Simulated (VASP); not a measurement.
VASP runs on Co (hcp) share one base input (PBE GGA, plane waves, VASP's PBE PAW potentials (set 64)) and change the settings named in each case.

File POSCAR:
```
Co
2.56020
  0.5000000000  -0.8660253105   0.0000000000
  0.5000000000   0.8660253105   0.0000000000
  0.0000000000   0.0000000000   1.6215139442
Co
2
Cartesian
  0.5000000000   0.2886756809   0.4053784861
  0.5000000000  -0.2886756809   1.2161354582
```

**KPOINTS**
```
Automatic mesh
0
Gamma
15 15 8
0 0 0
```

### INCAR
```
GGA=PE   # PBE
ALGO=Normal   # blocked Davidson
LREAL=.False.   # projection in real space or not
SIGMA=0.1   # width (eV)
ISIF=2   # forces and stress, cell fixed
PREC=Accurate
LORBIT=10
LASPH=.True.
NELM=100   # most electronic steps
SYSTEM=Co
LCHARG=.False.
LMAXMIX=4   # l cut-off of mixed one-centre charges
ENCUT=400   # plane-wave cut-off (eV)
LWAVE=.False.
ISPIN=2   # spin-polarised
ISMEAR=1
MAGMOM=2*1.8
EDIFF=1E-6   # SCF stop (eV)
```

POTCAR, in this order: Co (PBE.64 set). Program: vasp_std.

```json
[
 {"change": "base run", "pressure (GPa)": "-15.34", "electronic steps": "13"},
 {"change": "AMIX = 1.0, BMIX = 3.0, IMIX = 1 (crashed)", "pressure (GPa)": "-", "electronic steps": "10"},
 {"change": "AMIX = 0.1, BMIX = 1.0, IMIX = 4", "pressure (GPa)": "-15.33", "electronic steps": "23"},
 {"change": "AMIX = 0.1, BMIX = 0.0001, IMIX = 4", "pressure (GPa)": "-15.25", "electronic steps": "23"},
 {"change": "AMIX = 0.6, BMIX = 0.0001, IMIX = 1 (crashed)", "pressure (GPa)": "-", "electronic steps": "29"},
 {"change": "AMIX = 0.05, BMIX = 3.0, IMIX = 4", "pressure (GPa)": "-15.77", "electronic steps": "21"}
]
```

Left out are runs that ran out of time, are held back, or changed the cell or the kind of run, fixed moments of cells without a moment, rows past the twelfth, gaps on odd meshes, pressures of charged cells and columns that move by less than the noise.

The compound is Co in the hcp structure. The cell was not relaxed at this level. Mixing changes only the path to self-consistency: the finished runs agree in energy, and the spread in their pressures is SCF error left at EDIFF = 1E-6, not a property of Co. The spin order is the one that the start imposed; others were not tried in this run.
